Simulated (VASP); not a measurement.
A convergence study with VASP on Ca (space group Fm-3m): a few settings are varied, all else stays as given below, so the limit is that of these other settings.

```yaml
crystal:
  lattice:
    - [0.00000, 2.79837, 2.79837]
    - [2.79837, 0.00000, 2.79837]
    - [2.79837, 2.79837, 0.00000]
  atoms:
    - { symbol: Ca, position: [0.00000, 0.00000, 0.00000] }
```

These are PBEsol GGA, VASP's PBE PAW potentials (set 64) (plane waves; VASP 6.6.1) values and carry that method's errors. The last row used: 300 eV cut-off, 16×16×16 Γ-centred mesh, Fermi-Dirac smearing of 0.010 eV, potentials Ca_sv.

| setting | E extrapolated to zero smearing (eV/atom) | pressure (GPa) | irreducible k-points |
|---|---|---|---|
| SIGMA = 1.0 | -2.3437 | 0.33 | 145 |
| SIGMA = 0.5 | -2.1484 | -0.88 | 145 |
| SIGMA = 0.3 | -2.1298 | -1.18 | 145 |
| SIGMA = 0.2 | -2.1292 | -1.28 | 145 |
| SIGMA = 0.1 | -2.1290 | -1.34 | 145 |
| SIGMA = 0.05 | -2.1277 | -1.36 | 145 |
| SIGMA = 0.02 | -2.1274 | -1.36 | 145 |
| SIGMA = 0.01 | -2.1273 | -1.36 | 145 |

VASP warned of too few bands at SIGMA = 1.0: the highest band is occupied there, so that row needs more bands.

Left out are rungs that failed or repeat a setting and relaxations that didn't move; long series are thinned to 24 rows.

The structure is a typed Ca crystal (space group no. 225). The cell was not relaxed at this level.
